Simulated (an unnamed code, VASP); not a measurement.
# Al30In10Ga10As20O51 (amorphous Al2O3 against InGaAs(110), +6 O) in two plane-wave programs, part 2 of 2

Aim: how closely do two programs agree when they are given the same cell, functional and k mesh? Of the first pair: The structure shown is the start of the unnamed-code relaxation below; VASP solves that cell, so the two are compared at the walk's first step.

VASP 6.6.1 and the unnamed code.

So far. Step 3 (VASP: single point, PBE, start cell, pair 1): The run ends at a pressure of -0.96 GPa, with forces up to 1.4 eV/Å.

## 6. VASP: single point, PBE, cell relaxed in part, pair 2

Level of this step: PBE; plane waves and PAW (In_d, As, Ga_d, Al, O) (VASP).

The same cell, functional, mesh and smearing now go to VASP, with its own data sets.

INCAR

```
SYSTEM = Al30In10Ga10As20O51
PREC = Accurate
ENCUT = 600
EDIFF = 1E-06
NELM = 120
ISMEAR = -1
SIGMA = 0.025
LREAL = Auto
ALGO = Normal
GGA = PE
NBANDS = 464
LORBIT = 11
LWAVE = .FALSE.
LCHARG = .FALSE.
ISIF = 2
LASPH = .TRUE.
GGA_COMPAT = .FALSE.
EFERMI = MIDGAP
NCORE = 4
```

POSCAR

```
Al30In10Ga10As20O51
1.0
   11.9000000000      0.0000000000      0.0000000000
    0.0000000000      8.4145700000      0.0000000000
    0.0000000000      0.0000000000     19.8761180000
In As Ga Al O
10 20 10 30 51
Direct
    0.0051400000      0.0213500000      0.3581400000
    0.2647000000      0.2837800000      0.0495400000
    0.0643300000      0.0600900000      0.1369400000
    0.2870100000      0.2608700000      0.2792200000
    0.2708400000      0.7510600000      0.2438100000
    0.2374300000      0.7357500000      0.4651600000
    0.1621200000      0.1938200000      0.5111100000
    0.5235800000      0.5338200000      0.3808200000
    0.7710600000      0.8064300000      0.4820900000
    0.7321900000      0.2530000000      0.4742000000
    0.1484700000      0.0257600000      0.0145600000
    0.3987500000      0.7694100000      0.1295200000
    0.3973900000      0.2791100000      0.1598500000
    0.1505300000      0.0114500000      0.2553200000
    0.1289600000      0.5069100000      0.2605900000
    0.3724500000      0.3074800000      0.4085600000
    0.3838200000      0.7716100000      0.3599300000
    0.1129300000      0.5448200000      0.0635400000
    0.0564400000      0.9329000000      0.4811800000
    0.1058000000      0.4783800000      0.4540100000
    0.6457300000      0.0919800000      0.0665500000
    0.8283700000      0.7060800000      0.1476100000
    0.8927800000      0.2482100000      0.1694000000
    0.6328800000      0.0012300000      0.2592500000
    0.6284300000      0.4945000000      0.2630300000
    0.8679100000      0.2753500000      0.3642200000
    0.8712600000      0.7665200000      0.3574200000
    0.6952000000      0.5376500000      0.0839500000
    0.5132700000      0.1286600000      0.4652800000
    0.6372300000      0.5572400000      0.4953900000
[... 85 atom lines left out ...]
    0.3284500000      0.6420800000      0.5614000000
    0.2962400000      0.3139900000      0.8296800000
    0.0051300000      0.5398100000      0.5141300000
    0.9079300000      0.0453000000      0.7705800000
    0.1698800000      0.5215200000      0.6842700000
    0.7446600000      0.0767300000      0.9091300000
```

KPOINTS

```
Automatic mesh
0
Gamma
1 1 1
0 0 0
```

The projector-augmented-wave data sets are In_d, As, Ga_d, Al and O (PBE family, release 64).

The run is started by

```sh
> mpirun -np 16 vasp_gam
```

What it wrote:

```text
[... set-up lines as in an earlier step ...]
 entering main loop
       N       E                     dE             d eps       ncg     rms          rms(c)
DAV:   1     0.157752073722E+05    0.15775E+05   -0.33722E+05   928   0.229E+03
DAV:   2     0.371572666144E+04   -0.12059E+05   -0.11449E+05   944   0.683E+02
DAV:   3    -0.140762975637E+03   -0.38565E+04   -0.35842E+04  1160   0.305E+02
DAV:   4    -0.790724522122E+03   -0.64996E+03   -0.62981E+03  1328   0.131E+02
[...]
DAV:  19    -0.736374852805E+03   -0.38151E-05   -0.55460E-05  1136   0.163E-02    0.121E-02
DAV:  20    -0.736374852234E+03    0.57046E-06   -0.14468E-05  1248   0.812E-03    0.701E-03
DAV:  21    -0.736374852553E+03   -0.31838E-06   -0.51160E-06   912   0.503E-03
   1 F= -.73637485E+03 E0= -.73637483E+03  d E =-.391236E-04
```

Parts of OUTCAR (step 6):

```text
  Total      -41.9918335    -11.0715247      0.2203314      0.3373036      2.5111949      1.6940932
  in kB      -33.8037565     -8.9126645      0.1773685      0.2715320      2.0215317      1.3637584
  external PRESSURE =     -14.1796842 kB  Pullay stress =       0.0000000 kB

 POSITION                                       TOTAL-FORCE (eV/Angst)
[...]
5.77245      0.44774     12.88966        -0.000219     -0.061984      0.031864
     11.71115      1.63537     17.53730         0.025662     -0.006469     -0.013969
      7.75559      4.80682     16.06269         0.001986     -0.001238     -0.027639
      6.48824      2.21337     15.27380        -0.013203     -0.010725      0.008133
     10.69810      4.32955     15.12433         0.031975     -0.007979      0.005411
      1.48476      0.69496     13.83994        -0.034699     -0.002276      0.043684
      1.84510      0.15113     16.54687        -0.017915      0.002407      0.047924
      2.91491      5.73916     18.74238        -0.013772     -0.001332     -0.048862
     10.20092      2.46488     10.92511         0.062647     -0.011664      0.016987
      9.73158      6.28998     17.12407        -0.037024      0.005125     -0.009965
      1.19333      2.67954     11.88314        -0.016714     -0.016065     -0.000695
      8.06082      8.38445     15.79038        -0.003462      0.006479     -0.004649
      0.14268      4.72958     19.73639        -0.076958      0.009188     -0.103108
      9.17466      0.21558     10.48982         0.015095      0.028944      0.058190
[...]
-----------------------------------------------------------------------------------
    total drift:                                0.011539     -0.013386      0.003035

  FREE ENERGIE OF THE ION-ELECTRON SYSTEM (eV)
  ---------------------------------------------------
  free  energy   TOTEN  =      -736.3748525527 eV

  energy  without entropy=     -736.3748134291  energy(sigma->0) =     -736.37483299

[... 3 further parts left out ...]
[key lines of the parts left out:]
E-fermi :   4.2032
```

The run ends at a pressure of -1.42 GPa, with forces up to 0.24 eV/Å.

## 7. Side by side

What differs besides the data sets and the points named for the pairs above, as far as they apply: the data sets hold 956 valence electrons in the unnamed code (on its default PAW (the set named soft_2) files) and 756 in VASP; the cutoff is 420 eV in the unnamed code and 600 eV in VASP (PREC = Accurate, projectors in real space). Total energies have different zeros and are not compared.

The two programs side by side:

```tsv
quantity	unnamed code	VASP	difference
pressure (GPa)	-1.37	-1.42	+0.05
gap on the k mesh (eV)	0.520	0.514	+0.006
```

Forces on 7 of the 121 atoms, those with the largest forces and the largest differences (eV/Å; atoms numbered as in POSCAR):

```tsv
atom	unnamed code x, y, z	VASP x, y, z
As20	0.000, 0.007, 0.003	0.160, -0.057, -0.148
As21	-0.026, -0.059, -0.053	0.121, -0.097, 0.059
As28	-0.007, 0.002, 0.045	-0.027, -0.148, 0.185
O85	-0.005, -0.005, -0.008	-0.077, 0.009, -0.103
O99	0.050, 0.020, 0.014	-0.095, 0.064, -0.095
O102	0.002, 0.024, -0.035	-0.019, 0.115, -0.201
O118	0.033, -0.024, 0.008	-0.114, 0.036, 0.159
```

The forces differ by 30 meV/Å r.m.s., which is 85.3 % of the r.m.s. force of 0.035 eV/Å (both taken over all components). A gap on the mesh is an upper bound, since the band edges may lie between its points.

## 8. What came out

```yaml
r_m_s_force_difference_single_point_pbe_start_cell_pair_1: 9.8 % of the r.m.s. force
r_m_s_force_difference_single_point_pbe_cell_relaxed_in_part_pair_2: 30 meV/Å
```

**Reading.** The r.m.s. force difference is 9.8 % of the r.m.s. force (single point, PBE, start cell, pair 1), beyond the 3 % picked in this series as the mark of a large difference. The data sets hold unlike numbers of valence electrons (956 in the unnamed code and 756 in VASP), so part of the differences may come from the potentials. What causes the difference of the single point, PBE, start cell, pair 1 pair stays open here. What causes the difference of the single point, PBE, cell relaxed in part, pair 2 pair stays open here. How closely two codes agree says nothing of how well the functional describes the real material.

[Lines on the potential files, build, host, timing and source positions are cut from VASP's logs without a mark.]

[Logs are printed without paths, hosts, clocks, repeated set-up lines and the standing remarks that a program may print on its own settings, such as how far it seeks lower states.]

[Hosts, paths, dates, database ids (printed as entryN), source tags and the programs' standing remarks are cut or masked in the printed files.]

[VASP runs that did not converge can be left out without a line of their own.]
